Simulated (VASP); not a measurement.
Data:

```
ZnS
1.0
    1.90120    -3.29298     0.00000
    1.90120     3.29298     0.00000
    0.00000     0.00000     6.22939
Zn S
2 2
Direct
  0.66667   0.33333   0.50015
  0.33333   0.66667   0.00015
  0.66667   0.33333   0.87485
  0.33333   0.66667   0.37485
```

Method: PBE GGA with D3 dispersion (Becke-Johnson damping), VASP's PBE PAW potentials (set 64) (plane waves; VASP). Run with 520 eV cut-off, 8×8×4 Γ-centred mesh, tetrahedra with Blöchl corrections, potentials Zn S.

The cores are frozen, which limits the accuracy of field gradients.

Task: Give the principal components of the electric field gradient (V/Å²) and the asymmetry η at each nucleus.

Result: 
```tsv
atom	Vxx	Vyy	Vzz	η
Zn1	-0.3	-0.3	0.5	0.02
Zn2	-0.3	-0.3	0.5	0.02
S3	-1.2	-1.2	2.4	0.00
S4	-1.2	-1.2	2.4	0.00
```

The compound is ZnS in the wurtzite structure, the high-temperature form. It was relaxed first. Every nucleus lies on a threefold axis, so η is zero by symmetry, and the 0.02 at Zn is numerical noise.
